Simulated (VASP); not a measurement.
VASP runs on AuZn (CsCl type) share one base input (PBE GGA, plane waves, VASP's PBE PAW potentials (set 64)) and change the settings named in each case.

**INCAR**
```
SYSTEM  =  AuZn
PREC  =  Accurate; ENCUT  =  550; LREAL  =  .FALSE.
LASPH  =  .TRUE.
EDIFF  =  1E-7; NELM  =  100; ALGO  =  Normal
LMAXMIX  =  6
ISMEAR  =  1; SIGMA  =  0.1
GGA  =  PE
ISIF  =  2
LWAVE  =  .FALSE.; LCHARG  =  .FALSE.
```

POSCAR:
```
AuZn
3.150
  1.0000000000   0.0000000000   0.0000000000
  0.0000000000   1.0000000000   0.0000000000
  0.0000000000   0.0000000000   1.0000000000
Zn Au
1 1
direct
  0.5000000000   0.5000000000   0.5000000000
  0.0000000000   0.0000000000   0.0000000000
```

KPOINTS:
```
Automatic
0
gamma
 10 10 10
```

POTCAR, in this order: Zn Au (PBE.64 set). Program: vasp_std.

| change | P (GPa) | electronic steps |
|---|---|---|
| base run | 4.38 | 12 |
| NBANDS = 13, NEDOS = 601 | 4.34 | 12 |
| NBANDS = 14, NEDOS = 601 | 4.34 | 12 |
| NBANDS = 16, NEDOS = 601 | 4.43 | 13 |
| NBANDS = 20, NEDOS = 601 | 4.43 | 13 |
| NBANDS = 28, NEDOS = 601 | 4.43 | 13 |
| NBANDS = 44, NEDOS = 601 | 4.43 | 13 |
| NBANDS = 76, NEDOS = 601 | 4.43 | 13 |
| NBANDS = 140, NEDOS = 601 | 4.43 | 13 |

The compound is AuZn in the CsCl type structure. The cell was not relaxed at this level. The electron count is odd and the run is not spin-polarised, which forces a metal.
